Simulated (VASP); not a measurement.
```xyz
2
Lattice="3.8415 0.0000 0.0000 0.0000 3.8415 0.0000 0.0000 0.0000 3.8415" Properties=species:S:1:pos:R:3 pbc="T T T"
Ce     0.0000     0.0000     0.0000
Hg     1.9208     1.9208     1.9208
```

The base run (VASP): PBE GGA, plane waves, VASP's PBE PAW potentials (set 64). Numerical set-up: 400 eV cut-off, 9×9×9 Γ-centred mesh, first-order Methfessel-Paxton smearing of 0.10 eV, potentials Ce Hg.

The run has a spin-polarised start. With one Ce atom in the cell, only ferromagnetic order is possible; antiferromagnetic order wasn't tried. Ce's 4f electrons are treated in plain PBE, without a Hubbard U or spin–orbit coupling, which can describe localised 4f states poorly.

One setting is varied; ΔE counts from the base run. The base run took about 80 core-seconds. The timings are rough (shared machines, no repeats); factors under 2 mean little.

Pressures at a finite cut-off, here 400 eV, hold a Pulay part, which wasn't tested here.

```json
[
 {"setting": "ISPIN = 1, the spin start removed", "cost over the base run": "about 1/2", "electronic steps": "16", "bands": "16", "ΔE (meV/atom)": "36.6", "pressure (GPa)": "-1.54"},
 {"setting": "base run", "cost over the base run": "reference", "electronic steps": "18", "bands": "17", "ΔE (meV/atom)": "0.0", "pressure (GPa)": "-0.97"},
 {"setting": "another spin-polarised start", "cost over the base run": "within a factor of 2", "electronic steps": "18", "bands": "17", "ΔE (meV/atom)": "0.0", "pressure (GPa)": "-0.95"},
 {"setting": "another spin-polarised start", "cost over the base run": "within a factor of 2", "electronic steps": "22", "bands": "16", "ΔE (meV/atom)": "0.0", "pressure (GPa)": "-0.89"},
 {"setting": "MAGMOM = 0 0", "cost over the base run": "within a factor of 2", "electronic steps": "28", "bands": "16", "ΔE (meV/atom)": "36.5", "pressure (GPa)": "-1.57"},
 {"setting": "another spin-polarised start", "cost over the base run": "within a factor of 2", "electronic steps": "22", "bands": "19", "ΔE (meV/atom)": "0.0", "pressure (GPa)": "-0.95"}
]
```

Left out are runs that failed, have no time on record or changed the cell.

The structure comes from a computed database's CeHg entry (Pm-3m); how it stands against other phases isn't given here. The cell was not relaxed at this level.
